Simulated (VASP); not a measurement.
VASP runs on MnO$_{2}$ (space group P4_2/mnm) share one base input (PBE GGA, plane waves, VASP's PBE PAW potentials (set 64)) and change the settings named in each case.

KPOINTS:
```
Automatic mesh
0
Gamma
5 5 8
0 0 0
```

POSCAR:
```
MnO2
1
    4.3163720000     0.0000000000     0.0000000000
    0.0000000000     4.3163720000     0.0000000000
    0.0000000000     0.0000000000     2.8123190000
Mn O
2 4
Direct
  0.0000000000   0.0000000000   0.0000000000
  0.5000000000   0.5000000000   0.5000000000
  0.3049200000   0.3049200000   0.0000000000
  0.6950800000   0.6950800000   0.0000000000
  0.1950800000   0.8049200000   0.5000000000
  0.8049200000   0.1950800000   0.5000000000
```

### INCAR
```
SYSTEM = MnO2
PREC = Accurate; ENCUT = 400; LREAL = .False.
LASPH = .True.
EDIFF = 1E-6; NELM = 100; ALGO = Normal
LMAXMIX = 4
ISMEAR = -1; SIGMA = 0.1
GGA = PE
ISPIN = 2
ISIF = 2
LWAVE = .False.; LCHARG = .False.; LORBIT = 11
```

POTCAR, in this order: Mn_pv O (PBE.64 set). Program: vasp_std. The INCAR's line for the spin-polarised start is left out here.

| change | E(σ→0) (eV/atom) | pressure (GPa) | largest force (eV/Å) | moment (μB) | −TS (eV) |
|---|---|---|---|---|---|
| base run | -7.9082 | 15.82 | 0.315 | 5.83 | -0.0497 |
| GGA removed, POTCAR Mn_pv O (LDA.64 set) | -8.8292 | [?] | [?] | [?] | [?] |
| KPOINTS 3×3×4 Γ-centred mesh | -7.9059 | 15.56 | 0.333 | 5.75 | -0.0558 |
| LDAU = .TRUE., LDAUJ = 0 0, LDAUL = 2 -1, LDAUTYPE = 2, LDAUU = 4.0 0 | -6.9667 | 21.84 | 0.351 | 6.01 | -0.0057 |

**Question.** Fill in the missing entries.

**Answer.** 
- GGA removed, POTCAR Mn_pv O (LDA.64 set), pressure (GPa): -9.04
- GGA removed, POTCAR Mn_pv O (LDA.64 set), largest force (eV/Å): 0.298
- GGA removed, POTCAR Mn_pv O (LDA.64 set), moment (μB): 3.99
- GGA removed, POTCAR Mn_pv O (LDA.64 set), −TS (eV): -0.1645

Energies of different potentials or functionals have different zeros.  The run has a spin-polarised start. The states reached are ferromagnetic; the moment and −TS are per cell. Other spin orders were not tried in this run. At 400 eV the pressure can carry a Pulay error.

Left out are runs that ran out of time, are held back, or changed the cell or the kind of run, fixed moments of cells without a moment, rows past the twelfth, gaps on odd meshes, pressures of charged cells and columns that move by less than the noise.

The structure comes from a computed database's MnO2 entry; how it stands against other phases isn't given here. The cell was not relaxed at this level, forces remain on its atoms, its lattice was scaled by up to 2.5 %.
